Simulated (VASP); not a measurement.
OSZICAR of a VASP run on MoTe₂:

### OSZICAR
```
       N       E                     dE             d eps       ncg     rms          rms(c)
DAV:   1    -0.721134678552E+02   -0.72113E+02   -0.99204E-05   408   0.277E-02    0.293E-02
DAV:   2    -0.721134628316E+02    0.50236E-05   -0.20973E-04   469   0.425E-02    0.271E-02
DAV:   3    -0.721134569129E+02    0.59186E-05   -0.37096E-05   424   0.184E-02    0.481E-03
DAV:   4    -0.721134569922E+02   -0.79307E-07   -0.16169E-06   247   0.491E-03
   1 F= -.76899937E+02 E0= -.76899937E+02  d E =-.180204E-11
```

Question: Which electronic solver shows in the log?

Answer: It is blocked Davidson (ALGO = Normal, or the opening steps of other solvers). The INCAR had ALGO = Normal.

Question: Can the final energy be trusted as converged?

Answer: The calculation finished and met its thresholds. It stopped with EDIFF = 1E-6, NELM = 100 (PBE GGA with D3 dispersion (Becke-Johnson damping), plane waves, VASP's PBE PAW potentials (set 64)).

The cell is a thin slab with vacuum, built from MoTe2 (2H layered).
